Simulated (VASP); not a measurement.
# Whole or split: adsorption on fluorite HfO2(111)

Do small molecules bind whole or split on this face, and how strongly? Model: fluorite HfO2(111), 2 x 2, three triple layers.

Method: PBE with D3(BJ); plane waves and PAW (O, Hf_sv_GW), in the first sound run; inputs show where later runs differ, in VASP 6.6.1.

### 1. Starting point

The cell holds 36 atoms: 24 O and 12 Hf. Cell: a = 7.184 Å, b = 7.184 Å, c = 21.332 Å, α = 90.0°, β = 90.0°, γ = 120.0°. It derives from HfO2. Vacuum lies along c.

### 2. Relax the state, PBE

State “clean”: the free atoms relax, with the lowest layers held.

Level: PBE with D3(BJ); plane waves and PAW (O, Hf_sv_GW).

File INCAR:

```
SYSTEM = HfO2
PREC = Normal
ENCUT = 400
EDIFF = 1E-05
NELM = 120
ISMEAR = 0
SIGMA = 0.05
LREAL = Auto
ALGO = Fast
GGA = PE
IVDW = 12
NBANDS = 172
LASPH = .TRUE.
LORBIT = 11
LWAVE = .FALSE.
LCHARG = .FALSE.
KPAR = 4
IBRION = 2
NSW = 70
ISIF = 2
EDIFFG = -0.05
POTIM = 0.4
MAXMIX = 40
IDIPOL = 3
LDIPOL = .TRUE.
DIPOL = 0.5 0.5 0.5
ISYM = 0
```

File POSCAR:

```
HfO2
1.0
    7.1842048970      0.0000000000      0.0000000000
   -3.5921024480      6.2217039470      0.0000000000
    0.0000000000      0.0000000000     21.3323484160
O Hf
24 12
Selective dynamics
Direct
    0.0000000000      0.0000000000      0.3281401500  F F F
    0.0000000000      0.5000000000      0.3281401500  F F F
    0.5000000000      0.0000000000      0.3281401500  F F F
    0.5000000000      0.5000000000      0.3281401500  F F F
    0.3333333340      0.1666666670      0.3968840900  F F F
    0.3333333340      0.6666666670      0.3968840900  F F F
    0.8333333330      0.1666666670      0.3968840900  F F F
    0.8333333330      0.6666666670      0.3968840900  F F F
    0.1666666660      0.3333333340      0.4656280300  T T T
    0.1666666660      0.8333333340      0.4656280300  T T T
    0.6666666670      0.3333333340      0.4656280300  T T T
    0.6666666670      0.8333333340      0.4656280300  T T T
    0.0000000000      0.0000000000      0.5343719700  T T T
    0.0000000000      0.5000000000      0.5343719700  T T T
    0.5000000000      0.0000000000      0.5343719700  T T T
    0.5000000000      0.5000000000      0.5343719700  T T T
    0.3333333340      0.1666666670      0.6031159110  T T T
    0.3333333340      0.6666666670      0.6031159110  T T T
    0.8333333330      0.1666666670      0.6031159110  T T T
    0.8333333330      0.6666666670      0.6031159110  T T T
    0.1666666660      0.3333333340      0.6718598500  T T T
    0.1666666660      0.8333333340      0.6718598500  T T T
    0.6666666670      0.3333333340      0.6718598500  T T T
    0.6666666670      0.8333333340      0.6718598500  T T T
    0.1666666660      0.3333333340      0.3625121200  F F F
    0.1666666660      0.8333333340      0.3625121200  F F F
    0.6666666670      0.3333333340      0.3625121200  F F F
    0.6666666670      0.8333333340      0.3625121200  F F F
    0.3333333340      0.1666666670      0.5000000000  T T T
    0.3333333340      0.6666666670      0.5000000000  T T T
    0.8333333330      0.1666666670      0.5000000000  T T T
    0.8333333330      0.6666666670      0.5000000000  T T T
    0.0000000000      0.0000000000      0.6374878800  T T T
    0.0000000000      0.5000000000      0.6374878800  T T T
    0.5000000000      0.0000000000      0.6374878800  T T T
    0.5000000000      0.5000000000      0.6374878800  T T T
```

File KPOINTS:

```
Automatic mesh
0
Gamma
3 3 1
0 0 0
```

PAW data sets: O and Hf_sv_GW (PBE family, release 64).

Command:

```
mpirun -np 4 vasp_std
```

Output:

```text
[banner, memory and clock lines left out]
running    4 mpi-ranks, on    1 nodes
[...]
LDA part: xc-table for (Slater+PW92), standard interpolation
 POSCAR, INCAR and KPOINTS ok, starting setup
[...]
entering main loop
       N       E                     dE             d eps       ncg     rms          rms(c)
DAV:   1     0.307836815941E+04    0.30784E+04   -0.14044E+05  2040   0.123E+03
DAV:   2    -0.125551860004E+03   -0.32039E+04   -0.31345E+04  2312   0.396E+02
DAV:   3    -0.473386208320E+03   -0.34783E+03   -0.34624E+03  1920   0.147E+02
DAV:   4    -0.482459554985E+03   -0.90733E+01   -0.90589E+01  2240   0.232E+01
[...]
RMM:  25    -0.390717957276E+03   -0.12389E-03   -0.13725E-05   983   0.506E-03    0.404E-02
RMM:  26    -0.390717973736E+03   -0.16460E-04   -0.31337E-06   662   0.268E-03    0.305E-02
RMM:  27    -0.390717983130E+03   -0.93937E-05   -0.24309E-06   870   0.271E-03
   1 F= -.39704383E+03 E0= -.39704383E+03  d E =-.397044E+03
[... from here on, the cycles between the ionic steps are left out ...]
   2 F= -.39717775E+03 E0= -.39717775E+03  d E =-.133924E+00
   3 F= -.39717834E+03 E0= -.39717834E+03  d E =-.134515E+00
   4 F= -.39720849E+03 E0= -.39720849E+03  d E =-.301513E-01
   5 F= -.39721014E+03 E0= -.39721014E+03  d E =-.317972E-01
   6 F= -.39721851E+03 E0= -.39721851E+03  d E =-.837010E-02
   7 F= -.39721858E+03 E0= -.39721858E+03  d E =-.844488E-02
   8 F= -.39722776E+03 E0= -.39722776E+03  d E =-.917239E-02
   9 F= -.39724049E+03 E0= -.39724049E+03  d E =-.219059E-01
  10 F= -.39724693E+03 E0= -.39724693E+03  d E =-.643805E-02
  11 F= -.39725075E+03 E0= -.39725075E+03  d E =-.102618E-01
  12 F= -.39725482E+03 E0= -.39725482E+03  d E =-.406372E-02
  13 F= -.39725571E+03 E0= -.39725571E+03  d E =-.495630E-02
  14 F= -.39725694E+03 E0= -.39725694E+03  d E =-.123189E-02
  15 F= -.39725709E+03 E0= -.39725709E+03  d E =-.138383E-02
  16 F= -.39725748E+03 E0= -.39725748E+03  d E =-.392088E-03
 trial-energy change:   -0.000392  1 .order   -0.000366   -0.000942    0.000210
 step:   0.8203(harm=  0.8203)  dis= 0.00022  next Energy=  -397.257478 (dE=-0.385E-03)
 reached required accuracy - stopping structural energy minimisation
```

It took 25 min on 4 MPI ranks of Intel Xeon Platinum 8488C (Sapphire Rapids), shared host; peak memory 2.6 GiB; 90 min of CPU time.

The logs omit lines about the potential files and the build; timing stands in the text.

Parts of OUTCAR (step 2):

```text
 Edisp (eV)   -6.37555

 Edisp (eV)   -6.37765

  Total     -47.70216   -47.82986   -16.33121    -0.11055    -0.00140     0.00247
  in kB     -80.15339   -80.36796   -27.44114    -0.18575    -0.00235     0.00415
  external pressure =      -62.65 kB  Pullay stress =        0.00 kB

 POSITION                                       TOTAL-FORCE (eV/Angst)
 -----------------------------------------------------------------------------------
      0.00000      0.00000      7.00000        -0.000197      0.000117     -0.610637
     -1.79605      3.11085      7.00000        -0.000185      0.000116     -0.610631
      3.59210      0.00000      7.00000        -0.000193      0.000112     -0.610630
      1.79605      3.11085      7.00000        -0.000195      0.000118     -0.610631
      1.79605      1.03695      8.46647         0.000138     -0.000069      0.039405
      0.00000      4.14780      8.46647         0.000143     -0.000090      0.039448
      5.38815      1.03695      8.46647         0.000141     -0.000079      0.039404
      3.59210      4.14780      8.46647         0.000141     -0.000093      0.039418
      0.00000      2.07390      9.88398        -0.000032      0.000025     -0.028690
     -1.79605      5.18475      9.88397         0.000025     -0.000011     -0.028654
      3.59210      2.07390      9.88397         0.000031     -0.000008     -0.028633
      1.79605      5.18475      9.88397        -0.000022      0.000031     -0.028689
     -3.59208      6.22169     11.36348         0.000009     -0.000015     -0.022816
     -1.79603      3.11084     11.36348         0.000012     -0.000012     -0.022918
[...]
-----------------------------------------------------------------------------------
    total drift:                                0.000080     -0.000043     -0.012509

  FREE ENERGIE OF THE ION-ELECTRON SYSTEM (eV)
  ---------------------------------------------------
  free  energy   TOTEN  =      -397.2574845048 eV

  energy  without entropy=     -397.2574845048  energy(sigma->0) =     -397.25748450

 reached required accuracy - stopping structural energy minimisation

[... 3 further parts left out ...]
[key lines of the parts left out:]
E-fermi :  -0.7860
```

Numbers from this step:

* energy(sigma→0) of the program: -397.2575 eV
* ionic steps: 16

### 3. Potential of the state, PBE

State “clean”: a tighter run that also writes the potential.

This step took 2 runs, the first refused by the program; the last is shown.

Level: PBE with D3(BJ); plane waves and PAW (O, Hf_sv_GW).

File INCAR:

```
SYSTEM = HfO2
PREC = Normal
ENCUT = 400
EDIFF = 1E-06
NELM = 120
ISMEAR = 0
SIGMA = 0.05
LREAL = Auto
ALGO = Fast
GGA = PE
IVDW = 12
NBANDS = 172
LASPH = .TRUE.
LORBIT = 11
LWAVE = .FALSE.
LCHARG = .TRUE.
KPAR = 4
IDIPOL = 3
LDIPOL = .TRUE.
DIPOL = 0.5 0.5 0.498
LVHAR = .TRUE.
LVACPOTAV = .TRUE.
NEDOS = 1500
SYMPREC = 1E-04
```

File POSCAR:

```
HfO2
1.0
    7.1842048970      0.0000000000      0.0000000000
   -3.5921024480      6.2217039470      0.0000000000
    0.0000000000      0.0000000000     21.3323484160
O Hf
24 12
Selective dynamics
Direct
    0.0000000000      0.0000000000      0.3281401500  F F F
    0.0000000000      0.5000000000      0.3281401500  F F F
    0.5000000000      0.0000000000      0.3281401500  F F F
    0.5000000000      0.5000000000      0.3281401500  F F F
    0.3333333340      0.1666666670      0.3968840900  F F F
    0.3333333340      0.6666666670      0.3968840900  F F F
    0.8333333330      0.1666666670      0.3968840900  F F F
    0.8333333330      0.6666666670      0.3968840900  F F F
    0.1666665233      0.3333326462      0.4633327506  T T T
    0.1666665515      0.8333334209      0.4633325573  T T T
    0.6666665437      0.3333330024      0.4633326512  T T T
    0.6666669878      0.8333331334      0.4633327051  T T T
    0.0000019280      0.9999977742      0.5326877045  T T T
    0.0000020425      0.4999983560      0.5326877804  T T T
    0.5000013889      0.9999976246      0.5326878177  T T T
    0.5000017250      0.4999983819      0.5326873890  T T T
    0.3333358819      0.1666644459      0.5991937064  T T T
    0.3333354738      0.6666641162      0.5991940100  T T T
    0.8333352177      0.1666643236      0.5991936543  T T T
    0.8333351819      0.6666636778      0.5991938505  T T T
    0.1666703500      0.3333285364      0.6705960495  T T T
    0.1666714742      0.8333291269      0.6705956792  T T T
    0.6666713759      0.3333281216      0.6705957135  T T T
    0.6666712349      0.8333296496      0.6705958036  T T T
    0.1666666660      0.3333333340      0.3625121200  F F F
    0.1666666660      0.8333333340      0.3625121200  F F F
    0.6666666670      0.3333333340      0.3625121200  F F F
    0.6666666670      0.8333333340      0.3625121200  F F F
    0.3333344548      0.1666658053      0.4979982800  T T T
    0.3333336020      0.6666657938      0.4979982106  T T T
    0.8333341866      0.1666648885      0.4979981516  T T T
    0.8333340880      0.6666652025      0.4979982747  T T T
    0.0000024373      0.9999975024      0.6334033670  T T T
    0.0000017543      0.4999969103      0.6334031430  T T T
    0.5000021826      0.9999976916      0.6334030265  T T T
    0.5000021283      0.4999970978      0.6334030862  T T T
```

KPOINTS is that of step 2.

Command:

```
mpirun -np 4 vasp_std
```

Output:

```text
[banner, memory and clock lines left out]
running    4 mpi-ranks, on    1 nodes
[...]
LDA part: xc-table for (Slater+PW92), standard interpolation
 POSCAR, INCAR and KPOINTS ok, starting setup
[...]
WARNING: random wavefunctions but no delay for mixing, default for NELMDL
 entering main loop
       N       E                     dE             d eps       ncg     rms          rms(c)
DAV:   1     0.310958199756E+04    0.31096E+04   -0.14019E+05  1208   0.123E+03
DAV:   2    -0.120183330916E+03   -0.32298E+04   -0.31621E+04  1408   0.396E+02
DAV:   3    -0.472674426903E+03   -0.35249E+03   -0.35094E+03  1152   0.148E+02
DAV:   4    -0.481720523130E+03   -0.90461E+01   -0.90271E+01  1320   0.233E+01
[...]
RMM:  32    -0.390878588431E+03    0.16488E-05   -0.54975E-07   622   0.129E-03    0.823E-03
RMM:  33    -0.390878587415E+03    0.10156E-05   -0.21651E-07   567   0.883E-04    0.671E-03
RMM:  34    -0.390878587154E+03    0.26151E-06   -0.86185E-08   507   0.653E-04
|                                                                             |
|           W    W    AA    RRRRR   N    N  II  N    N   GGGG   !!!           |
|           W    W   A  A   R    R  NN   N  II  NN   N  G    G  !!!           |
|           W    W  A    A  R    R  N N  N  II  N N  N  G       !!!           |
|           W WW W  AAAAAA  RRRRR   N  N N  II  N  N N  G  GGG   !            |
|           WW  WW  A    A  R   R   N   NN  II  N   NN  G    G                |
|           W    W  A    A  R    R  N    N  II  N    N   GGGG   !!!           |
|                                                                             |
|     Did not find any points to average over, which means that no vacuum     |
|     field-free region was found. Please increase the size of  your cell     |
|     in the dimension of the dipole correction to obtain accurate            |
|     workfunction values.                                                    |
|                                                                             |

   1 F= -.39725623E+03 E0= -.39725623E+03  d E =-.787451E-11
```

The job ended after 3.3 min (4 MPI ranks; peak memory 2 GiB; 12 min of CPU time).

OUTCAR, selected parts (step 3):

```text
  LATTYP: Found a hexagonal cell.
 ALAT       =     7.1842048970
 C/A-ratio  =     2.9693402014

 Subroutine GETGRP returns: Found  6 space group operations
 (whereof  6 operations were pure point group operations)

The static configuration has the point symmetry C_3v.

 Found      3 irreducible k-points:

   k-points           NKPTS =      3   k-points in BZ     NKDIM =      3   number of bands    NBANDS=    172

   dimension x,y,z NGX =    36 NGY =   36 NGZ =  108
   dimension x,y,z NGXF=    72 NGYF=   72 NGZF=  216

   ENCUT  =  400.0 eV  29.40 Ry    5.42 a.u.  11.72 11.72 34.79*2*pi/ulx,y,z

   NELECT =     288.0000    total number of electrons

 dipolmoment           0.000000      0.000000      0.118084 electrons x Angstroem

 E-fermi :  -0.9303

 k-point     1 :       0.0000    0.0000    0.0000
  band No.  band energies     occupation
    ...
    140      -1.4784      2.00000
    141      -1.4783      2.00000
    142      -1.1590      2.00000
    143      -1.1588      2.00000
    144      -1.1588      2.00000
    145       3.0174      0.00000
    146       3.0174      0.00000
    147       3.0174      0.00000
    148       3.0279      0.00000
    149       3.0279      0.00000
    ...

 k-point     2 :       0.3333    0.0000    0.0000
  band No.  band energies     occupation
    ...
    140      -1.4370      2.00000
    141      -1.4369      2.00000
    142      -1.2856      2.00000
    143      -1.2226      2.00000
    144      -1.2226      2.00000
    145       3.1473      0.00000
    146       3.1625      0.00000
    147       3.2739      0.00000
    148       3.3063      0.00000
    149       3.3064      0.00000
    ...

 Edisp (eV)   -6.37765

  Total     -47.77208   -47.77208   -16.32564    -0.00000    -0.00000     0.00000
  in kB     -80.27088   -80.27088   -27.43179    -0.00000    -0.00000     0.00000
  external pressure =      -62.66 kB  Pullay stress =        0.00 kB

 POSITION                                       TOTAL-FORCE (eV/Angst)
 -----------------------------------------------------------------------------------
      0.00000      0.00000      7.00000         0.000000     -0.000000     -0.610172
     -1.79605      3.11085      7.00000         0.000000     -0.000000     -0.610172
      3.59210      0.00000      7.00000         0.000000     -0.000000     -0.610172
      1.79605      3.11085      7.00000         0.000000     -0.000000     -0.610172
      1.79605      1.03695      8.46647         0.000000     -0.000000      0.039234
      0.00000      4.14780      8.46647         0.000000     -0.000000      0.039234
      5.38815      1.03695      8.46647         0.000000     -0.000000      0.039234
      3.59210      4.14780      8.46647         0.000000     -0.000000      0.039234
      0.00000      2.07390      9.88398         0.000000     -0.000000     -0.028984
     -1.79605      5.18475      9.88397         0.000000     -0.000000     -0.028984
      3.59210      2.07390      9.88397         0.000000     -0.000000     -0.028984
      1.79605      5.18475      9.88397         0.000000     -0.000000     -0.028984
     -3.59208      6.22169     11.36348         0.000000     -0.000000     -0.022867
     -1.79603      3.11084     11.36348         0.000000      0.000000     -0.022867
      0.00002      6.22169     11.36348         0.000000     -0.000000     -0.022867
      1.79607      3.11084     11.36347         0.000000     -0.000000     -0.022867
      1.79608      1.03694     12.78221         0.000000      0.000000     -0.013073
      0.00002      4.14779     12.78222         0.000000     -0.000000     -0.013073
      5.38818      1.03694     12.78221         0.000000      0.000000     -0.013073
      3.59213      4.14778     12.78221        -0.000000      0.000000     -0.013073
      0.00004      2.07387     14.30539        -0.000000      0.000000     -0.010667
     -1.79600      5.18473     14.30538        -0.000000     -0.000000     -0.010667
      3.59216      2.07387     14.30538        -0.000000     -0.000000     -0.010667
      1.79610      5.18473     14.30538        -0.000000     -0.000000     -0.010667
     -0.00000      2.07390      7.73323         0.000000     -0.000000      0.632507
     -1.79605      5.18475      7.73323         0.000000     -0.000000      0.632507
      3.59210      2.07390      7.73323         0.000000     -0.000000      0.632507
      1.79605      5.18475      7.73323         0.000000     -0.000000      0.632507
      1.79606      1.03695     10.62347         0.000000     -0.000000     -0.011593
      0.00001      4.14780     10.62347         0.000000      0.000000     -0.011593
      5.38817      1.03694     10.62347         0.000000     -0.000000     -0.011593
      3.59211      4.14779     10.62347         0.000000     -0.000000     -0.011593
     -3.59208      6.22169     13.51198        -0.000000      0.000000      0.025614
     -1.79603      3.11083     13.51198        -0.000000      0.000000      0.025614
      0.00002      6.22169     13.51197        -0.000000      0.000000      0.025614
      1.79608      3.11083     13.51198        -0.000000      0.000000      0.025614
 -----------------------------------------------------------------------------------
    total drift:                               -0.791318      0.521486     -0.037619

  FREE ENERGIE OF THE ION-ELECTRON SYSTEM (eV)
  ---------------------------------------------------
  free  energy   TOTEN  =      -397.2562323439 eV

  energy  without entropy=     -397.2562323439  energy(sigma->0) =     -397.25623234

 vacuum level on the upper side and lower side of the slab         5.752         5.275

 total charge
# of ion       s       p       d       f       tot
--------------------------------------------------
    1        1.582   3.480   0.000   0.000   5.062
    2        1.582   3.480   0.000   0.000   5.062
    3        1.582   3.480   0.000   0.000   5.062
    4        1.582   3.480   0.000   0.000   5.062
    5        1.588   3.571   0.000   0.000   5.159
    6        1.588   3.571   0.000   0.000   5.159
    7        1.588   3.571   0.000   0.000   5.159
    8        1.588   3.571   0.000   0.000   5.159
    9        1.587   3.566   0.000   0.000   5.154
   10        1.587   3.566   0.000   0.000   5.154
   11        1.587   3.566   0.000   0.000   5.154
   12        1.587   3.566   0.000   0.000   5.154
   13        1.587   3.567   0.000   0.000   5.155
   14        1.587   3.567   0.000   0.000   5.155
   15        1.587   3.567   0.000   0.000   5.155
   16        1.587   3.567   0.000   0.000   5.155
   17        1.588   3.570   0.000   0.000   5.157
   18        1.588   3.570   0.000   0.000   5.157
   19        1.588   3.570   0.000   0.000   5.157
   20        1.588   3.570   0.000   0.000   5.157
   21        1.581   3.465   0.000   0.000   5.046
   22        1.581   3.465   0.000   0.000   5.046
   23        1.581   3.465   0.000   0.000   5.046
   24        1.581   3.465   0.000   0.000   5.046
   25        3.679   6.018   1.092   0.108  10.897
   26        3.679   6.018   1.092   0.108  10.897
   27        3.679   6.018   1.092   0.108  10.897
   28        3.679   6.018   1.092   0.108  10.897
   29        3.672   6.030   1.118   0.128  10.948
   30        3.672   6.030   1.118   0.128  10.948
   31        3.672   6.030   1.118   0.128  10.948
   32        3.672   6.030   1.118   0.128  10.948
   33        3.668   6.017   1.082   0.105  10.872
   34        3.668   6.017   1.082   0.105  10.872
   35        3.668   6.017   1.082   0.105  10.872
   36        3.668   6.017   1.082   0.105  10.872
--------------------------------------------------
tot         82.127 157.137  13.169   1.366 253.798

[... 1 part as in an earlier step ...]

[... 4 further parts left out ...]
```

Read from the output:

| Property | Result |
| --- | --- |
| energy(sigma→0) of the program | -397.2562 eV |
| highest filled level below the vacuum, upper and lower side | 6.91, 6.43 eV |

[end of part 1 of 3]

[Lines on the potential files, build, host, timing and source positions are cut from VASP's logs without a mark.]

[Logs are printed without paths, hosts, clocks, repeated set-up lines and the standing remarks that a program may print on its own settings, such as how far it seeks lower states.]

[Hosts, paths, dates, database ids (printed as entryN), source tags and the programs' standing remarks are cut or masked in the printed files.]

[In band tables of VASP the shares of atoms and orbitals are scaled to a sum of 1 inside the atoms' spheres.]
